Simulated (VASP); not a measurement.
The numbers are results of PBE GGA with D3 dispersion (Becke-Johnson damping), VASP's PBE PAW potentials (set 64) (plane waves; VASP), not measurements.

VASP input:

KPOINTS:
```
Automatic mesh
0
Gamma
4 4 1
0 0 0
```

File POSCAR:
```
C on Ru
1
    7.3799990000     0.0000000000     0.0000000000
   -3.6900000000     6.3912670000     0.0000000000
    0.0000000000     0.0000000000    24.3200000000
Ru C
28 18
Direct
  0.2380042174   0.0473818143   0.3147195822
  0.2381613838   0.0469742570   0.4835196157
  0.1904953928   0.2381360825   0.3973033681
  0.1935104264   0.2378331970   0.5656895134
  0.3808426958   0.4761408234   0.3147052062
  0.3811483989   0.4770968221   0.4834206809
  0.3333330000   0.6666670000   0.3971408925
  0.3333330000   0.6666670000   0.5663705391
  0.5238591766   0.9047018724   0.3147052062
  0.5229031779   0.9040515767   0.4834206809
  0.4763268688   0.0954096009   0.3973345407
  0.4762453514   0.0944463670   0.5662287780
  0.6666670000   0.3333330000   0.3147112144
  0.6666670000   0.3333330000   0.4837993444
  0.6190827321   0.5236731312   0.3973345407
  0.6182010156   0.5237546486   0.5662287780
  0.8093775969   0.7619957826   0.3147195822
  0.8088128731   0.7618386162   0.4835196157
  0.7618639175   0.9523593103   0.3973033681
  0.7621668030   0.9556772294   0.5656895134
  0.9526181857   0.1906224031   0.3147195822
  0.9530257430   0.1911871269   0.4835196157
  0.9045903991   0.3809172679   0.3973345407
  0.9055536330   0.3817989844   0.5662287780
  0.0952981276   0.6191573042   0.3147052062
  0.0959484233   0.6188516011   0.4834206809
  0.0476406897   0.8095046072   0.3973033681
  0.0443227706   0.8064895736   0.5656895134
  0.3327802787   0.3332576411   0.6916000737
  0.2217774477   0.4441972920   0.6914090681
  0.3333330000   0.6666670000   0.6906517526
  0.2224198443   0.7782225523   0.6914090681
  0.3333130064   0.0003826575   0.6915822684
  0.2218976465   0.1113644541   0.6923971264
  0.6666670000   0.3333330000   0.6912142269
  0.5556483977   0.4445173425   0.6909988298
  0.6670696511   0.6666869936   0.6915822684
  0.5558027080   0.7775801557   0.6914090681
  0.6667423589   0.9995226376   0.6916000737
  0.5554826575   0.1111300552   0.6909988298
  0.9996173425   0.3329303489   0.6915822684
  0.8888699448   0.4443516023   0.6909988298
  0.0004773624   0.6672197213   0.6916000737
  0.8894668075   0.7781023535   0.6923971264
  0.0000000000   0.0000000000   0.6929930751
  0.8886355459   0.1105331925   0.6923971264
```

### INCAR
```
SYSTEM=C on Ru
PREC=Normal; ENCUT=450; LREAL=Auto
LASPH=T; SYMPREC=1E-4
EDIFF=1E-6; NELM=100; NELMIN=4
ALGO=Normal; LMAXMIX=4
ISMEAR=1; SIGMA=0.1
GGA=PE; IVDW=12
LWAVE=F; LCHARG=F; LORBIT=11
LVHAR=T
DIPOL=0.5 0.5 0.5
LDIPOL=T; IDIPOL=3
```

POTCAR, in this order: Ru C (PBE.64 set). Program: vasp_std. Read from the step before: WAVECAR.

What VASP printed:

### OSZICAR
```
       N       E                     dE             d eps       ncg     rms          rms(c)
DAV:   1    -0.408227577978E+03   -0.40823E+03   -0.12838E-03  2192   0.101E-01    0.152E-01
DAV:   2    -0.408289283553E+03   -0.61706E-01   -0.21791E-01  2280   0.120E+00    0.194E+00
DAV:   3    -0.408227718119E+03    0.61565E-01   -0.20717E-01  2504   0.114E+00    0.229E-01
DAV:   4    -0.408227161433E+03    0.55669E-03   -0.52785E-03  1951   0.173E-01    0.370E-02
DAV:   5    -0.408227199911E+03   -0.38478E-04   -0.52090E-04  1968   0.617E-02    0.434E-02
DAV:   6    -0.408227172119E+03    0.27793E-04   -0.10630E-04  1928   0.340E-02    0.946E-03
DAV:   7    -0.408227171314E+03    0.80487E-06   -0.93258E-06  1736   0.811E-03
   1 F= -.42408076E+03 E0= -.42408289E+03  d E =0.639019E-02
```

**OUTCAR**
```
------------------------ aborting loop because EDIFF is reached ----------------------------------------
 Edisp (eV)  -15.85359
  FORCE on cell =-STRESS in cart. coord.  units (eV):
  Direction    XX          YY          ZZ          XY          YZ          ZX
  --------------------------------------------------------------------------------------
  Total     -54.88497   -54.88498    -1.42348     0.00000     0.00000     0.00000
  in kB     -76.65795   -76.65796    -1.98818     0.00000     0.00000     0.00000
  external pressure =      -51.77 kB  Pullay stress =        0.00 kB
  volume of cell :     1147.11
      direct lattice vectors                 reciprocal lattice vectors
     7.379999000  0.000000000  0.000000000     0.135501373  0.078231760  0.000000000
    -3.690000000  6.391267000  0.000000000     0.000000000  0.156463499  0.000000000
     0.000000000  0.000000000 24.320000000     0.000000000  0.000000000  0.041118421
 POSITION                                       TOTAL-FORCE (eV/Angst)
 -----------------------------------------------------------------------------------
      1.58163      0.30283      7.65398        -0.005085     -0.006303      0.003889
      1.58430      0.30023     11.75920         0.002295      0.005407      0.020673
      0.52713      1.52199      9.66242         0.010552      0.003968      0.010854
      0.55050      1.52006     13.75757        -0.035689     -0.014856      0.018067
      1.05366      3.04314      7.65363         0.007980     -0.002503      0.001988
      1.05239      3.04925     11.75679         0.002729     -0.017548      0.029869
     -0.00000      4.26085      9.65847        -0.000000      0.000000     -0.002993
     -0.00000      4.26085     13.77413        -0.000000      0.000000     -0.002643
      0.52773      5.78219      7.65363        -0.001823      0.008163      0.001988
      0.52307      5.77804     11.75679         0.013832      0.011138      0.029869
      3.16323      0.60979      9.66318         0.000482     -0.000461     -0.006379
      3.16618      0.60363     13.77068        -0.005635      0.006766     -0.012404
      3.69000      2.13042      7.65378        -0.000000      0.000000     -0.017424
      3.69000      2.13042     11.76600        -0.000000      0.000000     -0.013892
      2.63648      3.34693      9.66318        -0.000640     -0.000187     -0.006379
      2.62967      3.34746     13.77068         0.008677      0.001498     -0.012404
      3.16144      4.87012      7.65398        -0.002916      0.007555      0.003889
      3.15785      4.86911     11.75920         0.003535     -0.004691      0.020673
      2.10835      6.08678      9.66242        -0.008712      0.007155      0.010854
      2.09834      6.10799     13.75757         0.030711     -0.023480      0.018067
      6.32692      1.21832      7.65398         0.008001     -0.001253      0.003889
      6.32785      1.22193     11.75920        -0.005830     -0.000716      0.020673
      5.27029      2.43454      9.66318         0.000158      0.000648     -0.006379
      5.27415      2.44018     13.77068        -0.003042     -0.008263     -0.012404
     -1.58139      3.95720      7.65363        -0.006158     -0.005660      0.001988
     -1.57546      3.95525     11.75679        -0.016562      0.006410      0.029869
     -2.63548      5.17376      9.66242        -0.001840     -0.011122      0.010854
     -2.64884      5.15449     13.75757         0.004979      0.038336      0.018067
      1.22620      2.12994     16.81971         0.029074      0.001105     -0.010242
     -0.00237      2.83898     16.81507         0.002715      0.010542     -0.010792
     -0.00000      4.26085     16.79665        -0.000000      0.000000     -0.062364
     -1.23018      4.97383     16.81507         0.007772     -0.007623     -0.010792
      2.45844      0.00245     16.81928         0.004931      0.003196     -0.004321
      1.22667      0.71176     16.83910         0.027052     -0.004489      0.013552
      3.69000      2.13042     16.81033        -0.000000      0.000000     -0.017746
      2.46042      2.84103     16.80509        -0.020802      0.007460     -0.031747
      2.46290      4.26097     16.81928         0.000302     -0.005869     -0.004321
      1.23255      4.96972     16.81507        -0.010487     -0.002919     -0.010792
      1.23232      6.38822     16.81971        -0.015495      0.024627     -0.010242
      3.68939      0.71026     16.80509         0.003940     -0.021745     -0.031747
      6.14866      2.12785     16.81928        -0.005234      0.002673     -0.004321
      4.92020      2.83997     16.80509         0.016861      0.014285     -0.031747
     -2.45852      4.26438     16.81971        -0.013580     -0.025732     -0.010242
      3.69307      4.97306     16.83910        -0.017413     -0.021183      0.013552
      0.00000      0.00000     16.85359        -0.000000      0.000000      0.048040
      6.15026      0.70645     16.83910        -0.009639      0.025672      0.013552
 -----------------------------------------------------------------------------------
    total drift:                               -0.002088      0.001209      0.045385
  FREE ENERGIE OF THE ION-ELECTRON SYSTEM (eV)
  ---------------------------------------------------
  free  energy   TOTEN  =      -424.0807571701 eV

  energy  without entropy=     -424.0871473645  energy(sigma->0) =     -424.08288723

 total charge

# of ion       s       p       d       tot
------------------------------------------
    1        0.588   0.548   6.525   7.661
    2        0.621   0.797   6.556   7.974
    3        0.620   0.794   6.557   7.972
    4        0.588   0.550   6.561   7.699
    5        0.588   0.549   6.526   7.662
    6        0.621   0.798   6.556   7.976
    7        0.622   0.796   6.560   7.978
    8        0.583   0.552   6.558   7.693
    9        0.588   0.549   6.526   7.662
   10        0.621   0.798   6.556   7.976
   11        0.620   0.794   6.557   7.972
   12        0.586   0.554   6.557   7.697
   13        0.588   0.548   6.526   7.661
   14        0.619   0.793   6.553   7.965
   15        0.620   0.794   6.557   7.972
   16        0.586   0.554   6.557   7.697
   17        0.588   0.548   6.525   7.661
   18        0.621   0.797   6.556   7.974
   19        0.620   0.794   6.557   7.972
   20        0.588   0.550   6.561   7.699
   21        0.588   0.548   6.525   7.661
   22        0.621   0.797   6.556   7.974
   23        0.620   0.794   6.557   7.972
   24        0.586   0.554   6.557   7.697
   25        0.588   0.549   6.526   7.662
   26        0.621   0.798   6.556   7.976
   27        0.620   0.794   6.557   7.972
   28        0.588   0.550   6.561   7.699
   29        0.867   1.793   0.000   2.659
   30        0.867   1.792   0.000   2.659
   31        0.866   1.791   0.000   2.657
   32        0.867   1.792   0.000   2.659
   33        0.867   1.792   0.000   2.659
   34        0.867   1.795   0.000   2.662
   35        0.868   1.791   0.000   2.659
   36        0.866   1.791   0.000   2.657
   37        0.867   1.792   0.000   2.659
...
```
(Selected blocks of OUTCAR.)

This is a static run at fixed positions, which leaves forces of up to 0.06 eV/Å.  At this cut-off the stress carries a Pulay error, which pulls relaxed volumes low.

The cell is a graphene layer on a four-layer Ru slab. The ruthenium is stretched in the plane to fit graphene's lattice, hence the large in-plane stress. It is a small model cell, not the long moiré pattern that graphene forms on real Ru(0001).
